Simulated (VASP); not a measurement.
Method: PBE GGA, VASP's PBE PAW potentials (set 64) (plane waves; VASP).

Input for VASP

KPOINTS:
```
Automatic mesh
0
Gamma
5 5 5
0 0 0
```

POSCAR:
```
K2S
1
    0.0000000000     3.7050000000     3.7050000000
    3.7050000000     0.0000000000     3.7050000000
    3.7050000000     3.7050000000     0.0000000000
K S
2 1
Direct
  0.2500000000   0.2500000000   0.2500000000
  0.7500000000   0.7500000000   0.7500000000
  0.0000000000   0.0000000000   0.0000000000
```

**INCAR**
```
ISIF = 2
SYSTEM = K2S
EDIFF = 1E-6   ! SCF stop (eV)
LREAL = F
PREC = Accurate
NELM = 100   ! most electronic steps
LWAVE = F
ALGO = Damped
LCHARG = F
ENCUT = 400   ! plane-wave cut-off (eV)
ISMEAR = 0
GGA = PE   ! PBE
SIGMA = 0.05   ! width (eV)
LASPH = T   ! aspherical one-centre terms
```

POTCAR, in this order: K_sv S (PBE.64 set). Program: vasp_std.

Output

**OSZICAR**
```
...
DMP:  12    -0.938471241756E+01   -0.24738E-01   -0.11595E-01   160   0.203E-01   0.227E-01
DMP:  13    -0.939359684313E+01   -0.88844E-02   -0.96656E-02   160   0.183E-01   0.153E-01
DMP:  14    -0.940135025580E+01   -0.77534E-02   -0.51040E-02   160   0.722E-02   0.145E-01
DMP:  15    -0.940562883489E+01   -0.42786E-02   -0.32850E-02   160   0.495E-02   0.854E-02
DMP:  16    -0.940859097832E+01   -0.29621E-02   -0.22238E-02   160   0.306E-02   0.654E-02
DMP:  17    -0.941059313567E+01   -0.20022E-02   -0.14784E-02   160   0.201E-02   0.442E-02
DMP:  18    -0.941196593820E+01   -0.13728E-02   -0.10519E-02   160   0.143E-02   0.315E-02
DMP:  19    -0.941294940727E+01   -0.98347E-03   -0.74776E-03   160   0.100E-02   0.227E-02
DMP:  20    -0.941365690401E+01   -0.70750E-03   -0.54617E-03   160   0.736E-03   0.165E-02
DMP:  21    -0.941417784551E+01   -0.52094E-03   -0.40663E-03   160   0.549E-03   0.122E-02
DMP:  22    -0.941456811256E+01   -0.39027E-03   -0.30920E-03   160   0.420E-03   0.925E-03
DMP:  23    -0.941486672303E+01   -0.29861E-03   -0.24022E-03   160   0.328E-03   0.713E-03
DMP:  24    -0.941510011942E+01   -0.23340E-03   -0.19036E-03   160   0.262E-03   0.560E-03
DMP:  25    -0.941528589606E+01   -0.18578E-03   -0.15344E-03   160   0.212E-03   0.448E-03
DMP:  26    -0.941543620945E+01   -0.15031E-03   -0.12543E-03   160   0.174E-03   0.364E-03
DMP:  27    -0.941555949903E+01   -0.12329E-03   -0.10382E-03   160   0.145E-03   0.300E-03
DMP:  28    -0.941566186023E+01   -0.10236E-03   -0.86866E-04   160   0.122E-03   0.250E-03
DMP:  29    -0.941574767704E+01   -0.85817E-04   -0.73346E-04   160   0.103E-03   0.210E-03
DMP:  30    -0.941582026277E+01   -0.72586E-04   -0.63084E-04   160   0.896E-04   0.178E-03
DMP:  31    -0.941588277350E+01   -0.62511E-04   -0.55784E-04   160   0.807E-04   0.154E-03
DMP:  32    -0.941593810096E+01   -0.55327E-04   -0.50035E-04   160   0.730E-04   0.136E-03
DMP:  33    -0.941598775811E+01   -0.49657E-04   -0.45279E-04   160   0.664E-04   0.123E-03
DMP:  34    -0.941603272042E+01   -0.44962E-04   -0.41317E-04   160   0.609E-04   0.111E-03
DMP:  35    -0.941607376518E+01   -0.41045E-04   -0.38171E-04   160   0.567E-04   0.101E-03
DMP:  36    -0.941611169764E+01   -0.37932E-04   -0.35751E-04   160   0.536E-04   0.938E-04
DMP:  37    -0.941614723332E+01   -0.35536E-04   -0.33754E-04   160   0.508E-04   0.879E-04
DMP:  38    -0.941618078961E+01   -0.33556E-04   -0.31979E-04   160   0.482E-04   0.830E-04
DMP:  39    -0.941621258746E+01   -0.31798E-04   -0.30311E-04   160   0.457E-04   0.787E-04
DMP:  40    -0.941624273171E+01   -0.30144E-04   -0.28856E-04   160   0.436E-04   0.746E-04
DMP:  41    -0.941627143325E+01   -0.28702E-04   -0.27610E-04   160   0.419E-04   0.710E-04
DMP:  42    -0.941629889940E+01   -0.27466E-04   -0.26412E-04   160   0.401E-04   0.680E-04
DMP:  43    -0.941632517694E+01   -0.26278E-04   -0.25284E-04   160   0.384E-04   0.650E-04
DMP:  44    -0.941635033575E+01   -0.25159E-04   -0.24218E-04   160   0.368E-04   0.623E-04
DMP:  45    -0.941637443656E+01   -0.24101E-04   -0.23189E-04   160   0.352E-04   0.597E-04
DMP:  46    -0.941639751643E+01   -0.23080E-04   -0.22232E-04   160   0.338E-04   0.571E-04
DMP:  47    -0.941641964598E+01   -0.22130E-04   -0.21311E-04   160   0.323E-04   0.548E-04
DMP:  48    -0.941644086132E+01   -0.21215E-04   -0.20441E-04   160   0.310E-04   0.525E-04
DMP:  49    -0.941646121312E+01   -0.20352E-04   -0.19522E-04   160   0.296E-04   0.504E-04
DMP:  50    -0.941648065249E+01   -0.19439E-04   -0.18633E-04   160   0.282E-04   0.481E-04
DMP:  51    -0.941649921010E+01   -0.18558E-04   -0.17822E-04   160   0.270E-04   0.460E-04
DMP:  52    -0.941651696219E+01   -0.17752E-04   -0.16994E-04   160   0.257E-04   0.440E-04
DMP:  53    -0.941653389215E+01   -0.16930E-04   -0.16270E-04   160   0.247E-04   0.419E-04
DMP:  54    -0.941655010287E+01   -0.16211E-04   -0.15568E-04   160   0.236E-04   0.402E-04
DMP:  55    -0.941656561617E+01   -0.15513E-04   -0.14920E-04   160   0.226E-04   0.384E-04
DMP:  56    -0.941658048576E+01   -0.14870E-04   -0.14354E-04   160   0.218E-04   0.368E-04
DMP:  57    -0.941659479297E+01   -0.14307E-04   -0.13887E-04   160   0.212E-04   0.354E-04
DMP:  58    -0.941660863578E+01   -0.13843E-04   -0.13461E-04   160   0.206E-04   0.343E-04
DMP:  59    -0.941662205472E+01   -0.13419E-04   -0.13072E-04   160   0.200E-04   0.332E-04
DMP:  60    -0.941663508618E+01   -0.13031E-04   -0.12712E-04   160   0.194E-04   0.323E-04
DMP:  61    -0.941664775995E+01   -0.12674E-04   -0.12408E-04   160   0.190E-04   0.314E-04
DMP:  62    -0.941666013091E+01   -0.12371E-04   -0.12145E-04   160   0.187E-04   0.306E-04
DMP:  63    -0.941667224043E+01   -0.12110E-04   -0.11886E-04   160   0.183E-04   0.300E-04
DMP:  64    -0.941668409122E+01   -0.11851E-04   -0.11630E-04   160   0.179E-04   0.294E-04
DMP:  65    -0.941669568794E+01   -0.11597E-04   -0.11383E-04   160   0.175E-04   0.287E-04
DMP:  66    -0.941670703841E+01   -0.11350E-04   -0.11136E-04   160   0.171E-04   0.281E-04
DMP:  67    -0.941671814332E+01   -0.11105E-04   -0.10892E-04   160   0.167E-04   0.275E-04
DMP:  68    -0.941672900507E+01   -0.10862E-04   -0.10651E-04   160   0.164E-04   0.269E-04
DMP:  69    -0.941673962702E+01   -0.10622E-04   -0.10393E-04   160   0.159E-04   0.263E-04
DMP:  70    -0.941674999178E+01   -0.10365E-04   -0.10111E-04   160   0.155E-04   0.257E-04
DMP:  71    -0.941676007581E+01   -0.10084E-04   -0.98223E-05   160   0.150E-04   0.250E-04
DMP:  72    -0.941676987296E+01   -0.97971E-05   -0.95245E-05   160   0.145E-04   0.243E-04
DMP:  73    -0.941677937387E+01   -0.95009E-05   -0.92409E-05   160   0.141E-04   0.235E-04
DMP:  74    -0.941678859264E+01   -0.92188E-05   -0.89685E-05   160   0.137E-04   0.228E-04
DMP:  75    -0.941679754032E+01   -0.89477E-05   -0.87226E-05   160   0.133E-04   0.222E-04
DMP:  76    -0.941680624329E+01   -0.87030E-05   -0.84924E-05   160   0.130E-04   0.216E-04
DMP:  77    -0.941681471703E+01   -0.84737E-05   -0.82528E-05   160   0.126E-04   0.210E-04
DMP:  78    -0.941682295229E+01   -0.82353E-05   -0.80048E-05   160   0.122E-04   0.204E-04
DMP:  79    -0.941683094065E+01   -0.79884E-05   -0.77626E-05   160   0.118E-04   0.198E-04
DMP:  80    -0.941683868805E+01   -0.77474E-05   -0.75279E-05   160   0.115E-04   0.192E-04
DMP:  81    -0.941684620174E+01   -0.75137E-05   -0.73105E-05   160   0.112E-04   0.186E-04
DMP:  82    -0.941685349896E+01   -0.72972E-05   -0.71128E-05   160   0.109E-04   0.181E-04
DMP:  83    -0.941686059933E+01   -0.71004E-05   -0.69172E-05   160   0.106E-04   0.176E-04
DMP:  84    -0.941686750488E+01   -0.69055E-05   -0.67502E-05   160   0.103E-04   0.171E-04
DMP:  85    -0.941687424405E+01   -0.67392E-05   -0.66059E-05   160   0.101E-04   0.167E-04
DMP:  86    -0.941688083941E+01   -0.65954E-05   -0.64413E-05   160   0.986E-05   0.163E-04
DMP:  87    -0.941688727080E+01   -0.64314E-05   -0.62814E-05   160   0.962E-05   0.159E-04
DMP:  88    -0.941689354285E+01   -0.62721E-05   -0.61435E-05   160   0.943E-05   0.155E-04
DMP:  89    -0.941689967750E+01   -0.61347E-05   -0.60237E-05   160   0.926E-05   0.152E-04
DMP:  90    -0.941690569272E+01   -0.60152E-05   -0.58893E-05   160   0.903E-05   0.149E-04
DMP:  91    -0.941691157396E+01   -0.58812E-05   -0.57494E-05   160   0.881E-05   0.146E-04
DMP:  92    -0.941691731582E+01   -0.57419E-05   -0.56145E-05   160   0.861E-05   0.142E-04
DMP:  93    -0.941692292328E+01   -0.56075E-05   -0.54994E-05   160   0.845E-05   0.139E-04
DMP:  94    -0.941692841600E+01   -0.54927E-05   -0.53749E-05   160   0.824E-05   0.136E-04
DMP:  95    -0.941693378461E+01   -0.53686E-05   -0.52522E-05   160   0.805E-05   0.133E-04
DMP:  96    -0.941693903086E+01   -0.52462E-05   -0.51441E-05   160   0.790E-05   0.130E-04
DMP:  97    -0.941694416940E+01   -0.51385E-05   -0.50346E-05   160   0.773E-05   0.127E-04
DMP:  98    -0.941694919861E+01   -0.50292E-05   -0.49301E-05   160   0.757E-05   0.124E-04
DMP:  99    -0.941695412371E+01   -0.49251E-05   -0.48398E-05   160   0.744E-05   0.122E-04
DMP: 100    -0.941695895869E+01   -0.48350E-05   -0.47533E-05   160   0.731E-05   0.120E-04
   1 F= -.94169590E+01 E0= -.94169590E+01  d E =-.192502E-16
```

File OUTCAR:
```
------------------------ aborting loop EDIFF was not reached (unconverged)  ----------------------------
  FORCE on cell =-STRESS in cart. coord.  units (eV):
  Direction    XX          YY          ZZ          XY          YZ          ZX
  --------------------------------------------------------------------------------------
  Total        0.2846009      0.2846009      0.2846009     -0.0000000     -0.0000000     -0.0000000
  in kB        4.4828302      4.4828302      4.4828302     -0.0000000     -0.0000000     -0.0000000
  external PRESSURE =       4.4828302 kB  Pullay stress =       0.0000000 kB
  volume of cell :      101.72
      direct lattice vectors                 reciprocal lattice vectors
     0.000000000  3.705000000  3.705000000    -0.134952767  0.134952767  0.134952767
     3.705000000  0.000000000  3.705000000     0.134952767 -0.134952767  0.134952767
     3.705000000  3.705000000  0.000000000     0.134952767  0.134952767 -0.134952767
  FREE ENERGIE OF THE ION-ELECTRON SYSTEM (eV)
  ---------------------------------------------------
  free  energy   TOTEN  =        -9.4169589587 eV

  energy  without entropy=       -9.4169589587  energy(sigma->0) =       -9.41695896
```
(Selected blocks of OUTCAR.)

### stdout
```
...
DMP:  82    -0.941685349896E+01   -0.72972E-05   -0.71128E-05   160   0.109E-04   0.181E-04
DMP:  83    -0.941686059933E+01   -0.71004E-05   -0.69172E-05   160   0.106E-04   0.176E-04
DMP:  84    -0.941686750488E+01   -0.69055E-05   -0.67502E-05   160   0.103E-04   0.171E-04
DMP:  85    -0.941687424405E+01   -0.67392E-05   -0.66059E-05   160   0.101E-04   0.167E-04
DMP:  86    -0.941688083941E+01   -0.65954E-05   -0.64413E-05   160   0.986E-05   0.163E-04
DMP:  87    -0.941688727080E+01   -0.64314E-05   -0.62814E-05   160   0.962E-05   0.159E-04
DMP:  88    -0.941689354285E+01   -0.62721E-05   -0.61435E-05   160   0.943E-05   0.155E-04
DMP:  89    -0.941689967750E+01   -0.61347E-05   -0.60237E-05   160   0.926E-05   0.152E-04
DMP:  90    -0.941690569272E+01   -0.60152E-05   -0.58893E-05   160   0.903E-05   0.149E-04
DMP:  91    -0.941691157396E+01   -0.58812E-05   -0.57494E-05   160   0.881E-05   0.146E-04
DMP:  92    -0.941691731582E+01   -0.57419E-05   -0.56145E-05   160   0.861E-05   0.142E-04
DMP:  93    -0.941692292328E+01   -0.56075E-05   -0.54994E-05   160   0.845E-05   0.139E-04
DMP:  94    -0.941692841600E+01   -0.54927E-05   -0.53749E-05   160   0.824E-05   0.136E-04
DMP:  95    -0.941693378461E+01   -0.53686E-05   -0.52522E-05   160   0.805E-05   0.133E-04
DMP:  96    -0.941693903086E+01   -0.52462E-05   -0.51441E-05   160   0.790E-05   0.130E-04
DMP:  97    -0.941694416940E+01   -0.51385E-05   -0.50346E-05   160   0.773E-05   0.127E-04
DMP:  98    -0.941694919861E+01   -0.50292E-05   -0.49301E-05   160   0.757E-05   0.124E-04
DMP:  99    -0.941695412371E+01   -0.49251E-05   -0.48398E-05   160   0.744E-05   0.122E-04
DMP: 100    -0.941695895869E+01   -0.48350E-05   -0.47533E-05   160   0.731E-05   0.120E-04
 final diagonalization occupied

 -----------------------------------------------------------------------------
|                                                                             |
|           W    W    AA    RRRRR   N    N  II  N    N   GGGG   !!!           |
|           W    W   A  A   R    R  NN   N  II  NN   N  G    G  !!!           |
|           W    W  A    A  R    R  N N  N  II  N N  N  G       !!!           |
|           W WW W  AAAAAA  RRRRR   N  N N  II  N  N N  G  GGG   !            |
|           WW  WW  A    A  R   R   N   NN  II  N   NN  G    G                |
|           W    W  A    A  R    R  N    N  II  N    N   GGGG   !!!           |
|                                                                             |
|     The electronic self-consistency was not achieved in the given           |
|     number of steps (NELM). The forces and other quantities evaluated       |
|     might not be reliable so examine the results carefully. If you find     |
|     spurious results, we suggest increasing NELM, if you were close to      |
|     convergence or switching to a different ALGO or adjusting the           |
|     density mixing parameters otherwise.                                    |
|                                                                             |
 -----------------------------------------------------------------------------

   1 F= -.94169590E+01 E0= -.94169590E+01  d E =-.192502E-16
```

Convergence was not reached.

The compound is K2S in the antifluorite structure. The cell was not relaxed at this level. The run is one of a series of settings (ALGO = Damped against the base run), some of them coarse on purpose.
